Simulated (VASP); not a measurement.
# Pt2W (P-3m1) in VASP: a series of runs

Pt2W is run at these levels: PBE; tasks: single point, relaxation of cell and atoms.

All numbers are computed with VASP 6.6.1; they aren't measurements. Logs are shortened: lines on timing, memory, paths and dates and some standing lists are left out, and cuts for length are marked.

## Step 1: The cell of the first run

Symmetry: P-3m1, No. 164, trigonal system. The conventional cell has a = 2.808 Å, b = 2.808 Å, c = 6.889 Å, α = 90.00°, β = 90.00°, γ = 120.00°. Pt (site symmetry 3m) has 3 W at 2.76 Å and 9 Pt at 2.81 to 2.92 Å within 3.6 Å. Within 3.6 Å of W (site symmetry -3m) lie 6 Pt at 2.76 Å and 6 W at 2.81 Å.

The cell was generated, and may not be a known phase.

## Step 2: Single point, PBE

File INCAR:

```
ALGO = Normal
EDIFF = 1E-6
ENCUT = 500
GGA = PE
GGA_COMPAT = F
ISIF = 2
ISMEAR = 0
LASPH = T
LCHARG = T
LELF = T
LREAL = F
LVHAR = T
LWAVE = F
NBANDS = 24
NELM = 120
PREC = Accurate
SIGMA = 0.1
```

File KPOINTS:

```
k-points
0
Gamma
  6 6 4
```

File POSCAR:

```
Pt2W
1.0
    2.8077973818      0.0000000000      0.0000000000
   -1.4038986909      2.4316238613      0.0000000000
    0.0000000000      0.0000000000      6.8885226433
Pt W
2 1
Direct
    0.6666666667      0.3333333333      0.6760868803
    0.3333333333      0.6666666667      0.3239131197
    0.0000000000      0.0000000000      0.0000000000
```

Potentials or basis: VASP PAW PBE potentials, release 64 (Pt, W_sv).

Started as:

```
$ cat potpaw_PBE.64/Pt/POTCAR potpaw_PBE.64/W_sv/POTCAR > POTCAR
$ mpirun -np 1 vasp_std > vasp.out
```

OUTCAR:

```text
EDIFF = 1E-6
   ENCUT = 500
   GGA = PE
   ISIF = 2
   ISMEAR = 0
   LASPH = T
   LREAL = F
   NELM = 120
   PREC = Accurate

 ion  position               nearest neighbor table
   1  0.667  0.333  0.676-   3 2.76   3 2.76   3 2.76   2 2.92   2 2.92   2 2.92
   2  0.333  0.667  0.324-   3 2.76   3 2.76   3 2.76   1 2.92   1 2.92   1 2.92
   3  0.000  0.000  0.000-   1 2.76   2 2.76   2 2.76   1 2.76   1 2.76   2 2.76

  LATTYP: Found a hexagonal cell.
 ALAT       =     2.8077973818
 C/A-ratio  =     2.4533546074

  Lattice vectors:

 A1 = (   2.8077973818,   0.0000000000,   0.0000000000)
 A2 = (  -1.4038986909,   2.4316238613,   0.0000000000)
 A3 = (   0.0000000000,   0.0000000000,   6.8885226433)

Analysis of symmetry for initial positions (statically):
=====================================================================
 Subroutine PRICEL returns:
 Original cell was already a primitive cell.

 Routine SETGRP: Setting up the symmetry group for a
 hexagonal supercell.

 Subroutine GETGRP returns: Found 12 space group operations
 (whereof 12 operations were pure point group operations)
 out of a pool of 24 trial point group operations.

The static configuration has the point symmetry D_3d.

Analysis of symmetry for dynamics (positions and initial velocities):
=====================================================================
 Subroutine PRICEL returns:
 Original cell was already a primitive cell.

 Routine SETGRP: Setting up the symmetry group for a
 hexagonal supercell.

 Subroutine GETGRP returns: Found 12 space group operations
 (whereof 12 operations were pure point group operations)
 out of a pool of 24 trial point group operations.

The dynamic configuration has the point symmetry D_3d.

 Subroutine INISYM returns: Found 12 space group operations
 (whereof 12 operations are pure point group operations),
 and found     1 'primitive' translations

----------------------------------------------------------------------------------------

[... 83 lines left out ...]
 SYSTEM =  unknown system
   PREC   = accura    normal or accurate (medium, high low for compatibility)
   ISTART =      0    job   : 0-new  1-cont  2-samecut
   ICHARG =      2    charge: 1-file 2-atom 10-const
   ISPIN  =      1    spin polarized calculation?
   LNONCOLLINEAR =      F non collinear calculations
   LSORBIT =      F    spin-orbit coupling
   LASPH  =      T    aspherical Exc in radial PAW
   ENCUT  =  500.0 eV  36.75 Ry    6.06 a.u.   5.12  5.12 12.56*2*pi/ulx,y,z
   NELM   =    120;   NELMIN=  2; NELMDL= -5     # of ELM steps
   EDIFF  = 0.1E-05   stopping-criterion for ELM
   LREAL  =      F    real-space projection
   EDIFFG = 0.1E-04   stopping-criterion for IOM
   NSW    =      0    number of steps for IOM
   IBRION =     -1    ionic relax: 0-MD 1-quasi-New 2-CG
   NFREE  =      0    steps in history (QN), initial steepest desc. (CG)
   ISIF   =      2    stress and relaxation
   ISYM   =      2    0-nonsym 1-usesym 2-fastsym
   POTIM  = 0.5000    time-step for ionic-motion
   TEBEG  =    0.0;   TEEND  =   0.0 temperature during run
   PSTRESS=    0.0 pullay stress
   NELECT =      34.0000    total number of electrons
   NUPDOWN=      -1.0000    fix difference up-down
   EMIN   =  10.00;   EMAX   =-10.00  energy-range for DOS
   EFERMI =   0.00;   METHOD = LEGACY
   ISMEAR =     0;   SIGMA  =   0.10  broadening in eV -4-tet -1-fermi 0-gaus
   EFERMI_NEDOS =   21; number of points for ismear=-14 and -15
   IALGO  =     38    algorithm
   IMIX   =      4    mixing-type and parameters
     AMIX     =   0.40;   BMIX     =  1.00
     AMIX_MAG =   1.60;   BMIX_MAG =  1.00
  volume/ion in A,a.u.               =      15.68       105.79
  Fermi-wavevector in a.u.,A,eV,Ry     =   1.469282  2.776540 29.372101  2.158789
  Thomas-Fermi vector in A             =   2.584678
   LORBIT       =      0    0 simple, 1 ext, 2 COOP (PROOUT), +10 PAW based schemes
   GGA     = PE    functional components
   LHFCALC =     F    Hartree Fock is set to
   AEXX    =    0.0000 exact exchange contribution
   IVDW    =     0    specifies the selected vdW correction
   LEPSILON=     F    determine dielectric tensor
   LRPA    =     F    only Hartree local field effects (RPA)
 non-spin polarized calculation
 Gauss-broadening in eV      SIGMA  =   0.10
  energy-cutoff  :      500.00
  volume of cell :       47.03
 maximum number of plane-waves:      1213
   NGX = 11   NGY = 11   NGZ = 25

 number of electron      34.0000005 magnetization

 Free energy of the ion-electron system (eV)
  ---------------------------------------------------
  ext. energy  EPLUGINS =         0.00000000
  ---------------------------------------------------
  free energy    TOTEN  =       -25.61767165 eV

  energy without entropy =      -25.60694430  energy(sigma->0) =      -25.61230797

 E-fermi :  11.2186     XC(G=0): -13.4010

 val. band max:       11.1951006577   @ k =   0.5000   0.0000   0.2500
 cond. band min:      11.2317812144   @ k =   0.3333   0.1667   0.2500
 fundamental gap:      0.0366805567
 Fermi energy:        11.2186106331

 k-point     1 :       0.0000    0.0000    0.0000
  band No.  band energies     occupation
      1     -63.1365      2.00000
      2     -27.5059      2.00000
      3     -26.7698      2.00000
      4     -26.7698      2.00000
      5       1.1221      2.00000
      6       3.6807      2.00000
[... 637 lines left out ...]
     23      18.1733      0.00000
     24      18.2380      0.00000

------------------------ aborting loop because EDIFF is reached ----------------------------------------

  FORCE on cell =-STRESS in cart. coord.  units (eV):
  Direction    XX          YY          ZZ          XY          YZ          ZX
  --------------------------------------------------------------------------------------
  -------------------------------------------------------------------------------------
  Total        0.0039826      0.0039826     -0.0015994      0.0000000      0.0000000      0.0000000
  in kB        0.1356700      0.1356700     -0.0544858      0.0000000      0.0000000      0.0000000
  external PRESSURE =       0.0722847 kB  Pullay stress =       0.0000000 kB

 VOLUME and BASIS-vectors are now :
 -----------------------------------------------------------------------------
  energy-cutoff  :      500.00
  volume of cell :       47.03
      direct lattice vectors                 reciprocal lattice vectors
     2.807797382  0.000000000  0.000000000     0.356151055  0.205623908  0.000000000
    -1.403898691  2.431623861  0.000000000     0.000000000  0.411247815  0.000000000
     0.000000000  0.000000000  6.888522643     0.000000000  0.000000000  0.145169008

 POSITION                                       TOTAL-FORCE (eV/Angst)
 -----------------------------------------------------------------------------------
      1.40390      0.81054      4.65724         0.000000      0.000000     -0.023701
     -0.00000      1.62108      2.23128        -0.000000      0.000000      0.023701
      0.00000      0.00000      0.00000        -0.000000      0.000000      0.000000
 -----------------------------------------------------------------------------------
    total drift:                               -0.000000     -0.000000      0.000000

  FREE ENERGIE OF THE ION-ELECTRON SYSTEM (eV)
  ---------------------------------------------------
  free  energy   TOTEN  =       -25.6176716469 eV

  energy  without entropy=      -25.6069442951  energy(sigma->0) =      -25.61230797
```

OSZICAR:

```text
N       E                     dE             d eps       ncg     rms          rms(c)
DAV:   1     0.265020944913E+03    0.26502E+03   -0.16914E+04  1152   0.145E+03
DAV:   2    -0.183864188338E+02   -0.28341E+03   -0.26868E+03  1312   0.387E+02
DAV:   3    -0.273874642152E+02   -0.90010E+01   -0.88241E+01  1336   0.682E+01
DAV:   4    -0.274701681356E+02   -0.82704E-01   -0.82604E-01  1336   0.661E+00
DAV:   5    -0.274713114826E+02   -0.11433E-02   -0.11433E-02  1392   0.785E-01    0.248E+01
DAV:   6    -0.271418497883E+02    0.32946E+00   -0.91594E+00  1376   0.231E+01    0.153E+01
DAV:   7    -0.260822135250E+02    0.10596E+01   -0.61072E+00  1360   0.184E+01    0.681E+00
DAV:   8    -0.256512704220E+02    0.43094E+00   -0.15834E+00  1344   0.914E+00    0.254E+00
DAV:   9    -0.256203811903E+02    0.30889E-01   -0.94402E-02  1352   0.279E+00    0.571E-01
DAV:  10    -0.256177576463E+02    0.26235E-02   -0.81776E-03  1368   0.787E-01    0.194E-01
DAV:  11    -0.256176840341E+02    0.73612E-04   -0.99174E-04  1272   0.180E-01    0.545E-02
DAV:  12    -0.256176733980E+02    0.10636E-04   -0.53908E-05  1376   0.565E-02    0.283E-02
DAV:  13    -0.256176727469E+02    0.65116E-06   -0.16253E-05  1296   0.314E-02    0.719E-03
DAV:  14    -0.256176716268E+02    0.11200E-05   -0.14274E-06   776   0.880E-03    0.209E-03
DAV:  15    -0.256176716469E+02   -0.20026E-07   -0.93238E-08   696   0.223E-03
   1 F= -.25617672E+02 E0= -.25612308E+02  d E =-.107274E-01
```

stdout:

```text
POSCAR found type information on POSCAR PtW
 POSCAR found :  2 types and       3 ions
 scaLAPACK will be used
 LDA part: xc-table for (Slater+PW92), standard interpolation
 POSCAR, INCAR and KPOINTS ok, starting setup
 FFT: planning ... GRIDC
 FFT: planning ... GRID_SOFT
 FFT: planning ... GRID
 WAVECAR not read
 entering main loop
```

Run time: 24 s. Hardware: 1 thread of Intel Xeon 8481C, shared host; peak memory 0.17 GiB.

What came out:

```yaml
Free_energy: -25.6177 eV
Pressure: 0.0 GPa
Largest_force: 0.024 eV/Å
Band_gap_on_the_k_mesh: zero (bands 17 and 18 overlap by 2.58 eV)
```

Forces in eV/Å, atoms in the order of the input:
```
Pt   0.000  0.000 -0.024
Pt   0.000  0.000  0.024
W    0.000  0.000  0.000
```

Caveat: the k points lie up to 0.43 Å⁻¹ apart, too coarse for converged energies and pressures of a metal; spin-orbit coupling is left out, which moves the levels of the heavy elements.

## Step 3: Relaxation of cell and atoms, PBE

This run uses another cell than the first one, of 15.47 Å³/atom.

File INCAR:

```
PREC = Accurate
ENCUT = 500
EDIFF = 1E-7
ISMEAR = 0
SIGMA = 0.1
LREAL = F
LASPH = T
NELM = 120
ALGO = Normal
ISIF = 3
LWAVE = F
LCHARG = F
GGA = PE
IBRION = 2
NSW = 90
EDIFFG = -0.04
GGA_COMPAT = F
NELMIN = 4
```

File KPOINTS:

```
regular mesh
0
Gamma
  6 6 4
```

File POSCAR:

```
Pt2W
1.0
    2.8209845200      0.0000000000      0.0000000000
   -1.4104922600      2.4430442600      0.0000000000
    0.0000000000      0.0000000000      6.7351078800
Pt W
2 1
Direct
    0.6666666700      0.3333333300      0.6666666700
    0.3333333300      0.6666666700      0.3333333300
    0.0000000000      0.0000000000      0.0000000000
```

Potentials or basis: VASP PAW PBE potentials, release 64 (Pt, W_sv).

Started as:

```
$ cat potpaw_PBE.64/Pt/POTCAR potpaw_PBE.64/W_sv/POTCAR > POTCAR
$ mpirun -np 1 vasp_std > vasp.out
```

It took 4.5 min on 1 thread of Intel Xeon 8481C, shared host; peak memory 0.19 GiB.

It converged, with:

```
Free energy                           : -25.6172 eV
Relaxed volume                        : 15.67 Å³/atom
Relaxed cell                          : a = 2.808 Å, b = 2.808 Å, c = 6.883 Å, α = 90.00°, β = 90.00°, γ = 120.00°
Space group after relaxing (to 0.1 Å) : P-3m1 (No. 164)
Energy gained by relaxing             : 30.1 meV/atom
Ionic steps                           : 7
Pressure after relaxing               : 0.1 GPa
Largest force after relaxing          : 0.013 eV/Å
Band gap on the k mesh                : zero (bands 17 and 18 overlap by 2.57 eV)
```

Forces on the atoms (eV/Å):
```
Pt   0.000  0.000  0.013
Pt   0.000  0.000 -0.013
W    0.000  0.000  0.000
```

Stress tensor (GPa, compression positive):
```
0.04 0.00 0.00
0.00 0.04 0.00
0.00 0.00 0.26
```

The path:
```tsv
step	energy change (eV)	largest force (eV/Å)	pressure (GPa)	volume (Å³)
1	0.0000	1.1422	2.68	46.42
2	-0.0601	0.2876	-6.39	48.15
3	-0.0714	0.4607	-4.12	47.63
4	-0.0432	0.4772	8.94	45.76
5	-0.0886	0.1214	0.49	46.90
6	-0.0900	0.0305	-0.03	47.04
7	-0.0903	0.0130	0.11	47.00
```

Final structure:
```cif
data_structure
_symmetry_space_group_name_H-M 'P 1'
_symmetry_Int_Tables_number 1
_cell_length_a 2.8080
_cell_length_b 2.8080
_cell_length_c 6.8826
_cell_angle_alpha 90.000
_cell_angle_beta 90.000
_cell_angle_gamma 120.000
_cell_volume 47.00
loop_
_atom_site_label
_atom_site_type_symbol
_atom_site_fract_x
_atom_site_fract_y
_atom_site_fract_z
_atom_site_occupancy
Pt1 Pt 0.66667 0.33333 0.67571 1
Pt2 Pt 0.33333 0.66667 0.32429 1
W1 W 0.00000 0.00000 0.00000 1
```

Levels at points of the mesh, in eV from the Fermi level:
| k point | band 14 | band 15 | band 16 | band 17 | band 18 | band 19 | band 20 | band 21 |
| --- | --- | --- | --- | --- | --- | --- | --- | --- |
| (0.00, 0.00, 0.00) | -2.61 | -2.61 | -1.83 | -1.46 | -1.46 | -0.16 | -0.16 | 2.67 |
| (0.50, 0.00, 0.00) | -2.14 | -0.26 | -0.19 | 1.12 | 1.57 | 2.37 | 2.56 | 4.95 |
| (0.00, 0.00, 0.50) | -2.22 | -2.22 | -2.11 | -2.11 | -0.45 | -0.06 | -0.06 | 2.87 |
| (0.50, 0.00, 0.50) | -1.04 | -0.46 | -0.27 | -0.17 | 0.75 | 1.76 | 2.98 | 4.69 |

Caveat: the k points lie up to 0.43 Å⁻¹ apart in the final cell, too coarse for converged energies and pressures of a metal; spin-orbit coupling is left out, which moves the levels of the heavy elements.

The gap in the log of VASP goes by the Fermi energy; the results here count the filled bands.